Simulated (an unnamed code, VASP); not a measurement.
# H15C19 (amorphous poly(p-phenylene) at 300 K) in two plane-wave programs, part 2 of 2

Aim: how closely do two programs agree when they are given the same cell, functional and k mesh? Of the first pair: The structure shown is the start of the unnamed-code relaxation below; VASP solves that cell, so the two are compared at the walk's first step.

VASP 6.6.1 and the unnamed code.

So far: Set-up; the unnamed code: relaxation, PBE with D3(BJ); VASP: single point, PBE with D3(BJ), start cell, pair 1.

### 3. VASP: single point, PBE with D3(BJ), start cell, pair 1 (continued)

Level of this step: PBE with D3(BJ); plane waves and PAW (C, H) (VASP).

Numbers of over 12 decimals in the logs are rounded to 6 here.

Parts of OUTCAR (step 3):

```text
  FREE ENERGIE OF THE ION-ELECTRON SYSTEM (eV)
  ---------------------------------------------------
  free  energy   TOTEN  =      -910.8279323993 eV

  energy  without entropy=     -910.8279323993  energy(sigma->0) =     -910.82793240
```

The run ends at a pressure of 3.86 GPa, with forces up to 4.5 eV/Å.

### 4. Side by side

Known differences besides the potentials themselves: fixed occupations in the unnamed code, narrow Gaussian smearing in VASP; the cutoff is 420 eV in the unnamed code and 520 eV in VASP (PREC = Accurate, projectors in real space). Total energies have different zeros and are not compared.

Forces on 10 of the 136 atoms, those with the largest forces and the largest differences (eV/Å; atoms numbered as in POSCAR):

```
atom         unnamed x, y, z            VASP x, y, z
  C2   0.814, -0.414, -2.863   0.823, -0.428, -2.866
 C15   -0.071, -0.283, 2.483   -0.045, -0.278, 2.442
 C24    1.945, -0.563, 1.895    1.918, -0.583, 1.863
 C28     0.925, 0.469, 1.563     0.886, 0.461, 1.532
 C30    3.128, -0.891, 1.684    3.124, -0.877, 1.711
 C31   -2.721, 0.852, -0.688   -2.693, 0.853, -0.653
 C37  -3.580, -0.087, -1.085  -3.542, -0.065, -1.073
 C76   -0.028, 0.128, -4.536   -0.020, 0.119, -4.522
H103     2.651, 1.102, 0.907     2.650, 1.103, 0.907
H135    0.609, -0.812, 3.133    0.613, -0.813, 3.142
```

The forces differ by 15 meV/Å r.m.s., which is 1.5 % of the r.m.s. force of 0.969 eV/Å (both taken over all components).

### 5. The unnamed code: relaxation, PBE with D3(BJ)

This run makes the geometry at which the two programs are then compared. The cell compared in this pair holds 1349.96 Å³, against 1346.86 Å³ for the pair before.

The structure compared here is the end of the unnamed-code relaxation.

This is the run of step 2 again, met here at its other cell.

### 6. VASP: single point, PBE with D3(BJ), relaxed cell, pair 2

The same cell, functional and mesh now go to VASP, with its own data sets.

File INCAR:

```
SYSTEM = H15C19
PREC = Accurate
ENCUT = 600
EDIFF = 1E-06
NELM = 120
ISMEAR = 0
SIGMA = 0.01
LREAL = Auto
ALGO = Normal
GGA = PE
IVDW = 12
NBANDS = 277
LORBIT = 11
LWAVE = .FALSE.
LCHARG = .FALSE.
ISIF = 2
LASPH = .TRUE.
GGA_COMPAT = .FALSE.
EFERMI = MIDGAP
```

File POSCAR:

```
H15C19
1.0
   11.5707520000     -0.1214770000     -0.1087720000
   -0.1214770000     10.4337070000     -0.0823540000
   -0.1087720000     -0.0823540000     11.1850970000
C H
76 60
Direct
    0.4211600000      0.7841000000      0.8225200000
    0.3432000000      0.8941200000      0.8471300000
    0.2860300000      0.9047000000      0.9561200000
    0.2129900000      0.0057900000      0.9794600000
    0.1939400000      0.1014300000      0.8943800000
    0.2516000000      0.0907600000      0.7854500000
    0.3244000000      0.9893100000      0.7624300000
    0.1088900000      0.2020400000      0.9156000000
    0.0819300000      0.2426800000      0.0320500000
    0.9883800000      0.3203900000      0.0527300000
    0.9156200000      0.3597100000      0.9584400000
    0.9508100000      0.3313900000      0.8416600000
    0.0453000000      0.2547900000      0.8207400000
    0.8014000000      0.4137000000      0.9820900000
    0.7350900000      0.4764800000      0.8950900000
    0.6218400000      0.5114600000      0.9170100000
    0.5713400000      0.4895300000      0.0284300000
    0.6389300000      0.4316900000      0.1168500000
    0.7500200000      0.3924200000      0.0930000000
    0.4518100000      0.5259100000      0.0549100000
    0.4295000000      0.6004200000      0.1569900000
    0.3182900000      0.6404200000      0.1803300000
    0.2239300000      0.6061300000      0.1044600000
    0.2458800000      0.5254000000      0.0058300000
    0.3575300000      0.4871600000      0.9810300000
    0.1088900000      0.6612900000      0.1230300000
    0.0284600000      0.6689900000      0.0277500000
    0.9246100000      0.7313600000      0.0409500000
    0.8976200000      0.7935500000      0.1487200000
    0.9757500000      0.7824000000      0.2456500000
[... 100 atom lines left out ...]
    0.9114500000      0.2839200000      0.3402700000
    0.7395700000      0.2098400000      0.6694500000
    0.6235300000      0.4032500000      0.6421800000
    0.8611600000      0.0296000000      0.4772400000
    0.9115900000      0.0888500000      0.6176400000
    0.9897000000      0.1253900000      0.4861000000
```

File KPOINTS:

```
Automatic mesh
0
Gamma
1 1 1
0 0 0
```

Potentials, in the order of the species: C and H (PBE family, release 64).

On the command line:

```bash
> export OMP_NUM_THREADS=3
> mpirun -np 1 vasp_gam
```

The log of the run:

```text
[... set-up lines as in an earlier step ...]
 entering main loop
       N       E                     dE             d eps       ncg     rms          rms(c)
DAV:   1     0.267510210649E+04    0.26751E+04   -0.20371E+05   554   0.137E+03
DAV:   2    -0.658248874586E+03   -0.33334E+04   -0.31542E+04   711   0.298E+02
DAV:   3    -0.978645961045E+03   -0.32040E+03   -0.31649E+03   684   0.928E+01
DAV:   4    -0.987448569869E+03   -0.88026E+01   -0.87676E+01   708   0.173E+01
[...]
DAV:  15    -0.906216301088E+03    0.61504E-05   -0.48956E-05   652   0.174E-02    0.966E-03
DAV:  16    -0.906216299260E+03    0.18280E-05   -0.15161E-05   684   0.113E-02    0.534E-03
DAV:  17    -0.906216299758E+03   -0.49786E-06   -0.51643E-06   700   0.775E-03
   1 F= -.91666562E+03 E0= -.91666562E+03  d E =0.000000E+00
```

From OUTCAR (step 6):

```text
  FREE ENERGIE OF THE ION-ELECTRON SYSTEM (eV)
  ---------------------------------------------------
  free  energy   TOTEN  =      -916.6656243284 eV

  energy  without entropy=     -916.6656243284  energy(sigma->0) =     -916.66562433
```

The run ends at a pressure of -0.03 GPa, with forces up to 0.040 eV/Å.

### 7. Side by side

What differs besides the data sets and the points named for the pairs above, as far as they apply: the cutoff is 420 eV in the unnamed code and 600 eV in VASP (PREC = Accurate, projectors in real space). Total energies have different zeros and are not compared.

Compared:

```
              quantity  unnamed  VASP  difference
        pressure (GPa)    0.00  -0.03       +0.03
gap on the k mesh (eV)   2.680  2.679      +0.001
```

The largest component of a force difference here is 34 meV/Å. A gap on the mesh is an upper bound, since the band edges may lie between its points.

### 8. Results

* r.m.s. force difference (single point, PBE with D3(BJ), start cell, pair 1): 1.5 % of the r.m.s. force
* r.m.s. force difference (single point, PBE with D3(BJ), relaxed cell, pair 2): 14 meV/Å

In words: The r.m.s. force difference is 14 meV/Å (single point, PBE with D3(BJ), relaxed cell, pair 2), beyond the 12 meV/Å picked in this series as the mark of a large difference. What causes the difference of the single point, PBE with D3(BJ), relaxed cell, pair 2 pair stays open here. How closely two codes agree says nothing of how well the functional describes the real material.

[Lines on the potential files, build, host, timing and source positions are cut from VASP's logs without a mark.]

[Logs are printed without paths, hosts, clocks, repeated set-up lines and the standing remarks that a program may print on its own settings, such as how far it seeks lower states.]

[Hosts, paths, dates, database ids (printed as entryN), source tags and the programs' standing remarks are cut or masked in the printed files.]

[VASP runs that did not converge can be left out without a line of their own.]
